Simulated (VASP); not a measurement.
Consider the following.

```xyz
18
Lattice="2.9698 0.0000 0.0000 0.0000 6.5700 0.0000 0.0000 0.0000 25.0372" Properties=species:S:1:pos:R:3 pbc="T T T"
O      0.0000     3.2850     7.9524
O      0.0000     0.0000    11.2374
O      1.4849     5.2889     9.2336
O      1.4849     1.2812     9.2336
O      0.0000     3.2850    10.5147
O      0.0000     3.2850    14.5225
O      1.4849     2.0039    12.5186
O      1.4849     4.5662    12.5186
O      0.0000     0.0000    13.7997
O      1.4849     5.2889    15.8036
O      1.4849     1.2812    15.8036
O      0.0000     3.2850    17.0848
Ti     0.0000     0.0000     9.2336
Ti     1.4849     3.2850     9.2336
Ti     0.0000     3.2850    12.5186
Ti     1.4849     0.0000    12.5186
Ti     0.0000     0.0000    15.8036
Ti     1.4849     3.2850    15.8036
```

Level of theory: PBE GGA, VASP's PBE PAW potentials (set 64) (plane waves; VASP). Settings: PREC = Normal, LREAL = Auto, EDIFF = 1E-5, 450 eV cut-off, 7×3×1 Γ-centred mesh, Gaussian smearing of 0.050 eV, potentials O Ti_sv.

Q: The ions are relaxed. Give the cell that the relaxation ends in.

A: 
```xyz
18
Lattice="2.9698 0.0000 0.0000 0.0000 6.5700 0.0000 0.0000 0.0000 25.0372" Properties=species:S:1:pos:R:3 pbc="T T T"
O      0.0000     3.2850     8.0195
O      0.0000     0.0000    11.2220
O      1.4849     5.3528     9.0649
O      1.4849     1.2172     9.0649
O      0.0000     3.2850    10.5732
O      0.0000     3.2850    14.4640
O      1.4849     1.9392    12.5186
O      1.4849     4.6308    12.5186
O      0.0000     0.0000    13.8152
O      1.4849     5.3528    15.9722
O      1.4849     1.2172    15.9722
O      2.9698     3.2850    17.0176
Ti     2.9698     0.0000     9.3677
Ti     1.4849     3.2850     9.1056
Ti     0.0000     3.2850    12.5186
Ti     1.4849     0.0000    12.5186
Ti     0.0000     0.0000    15.6695
Ti     1.4849     3.2850    15.9315
```

Q: How much energy does the relaxation gain?

A: The energy (σ→0) changes by -93.1 meV/atom, in 19 ionic steps.

The cell is a thin slab with vacuum, built from TiO2 (rutile): (110) face.
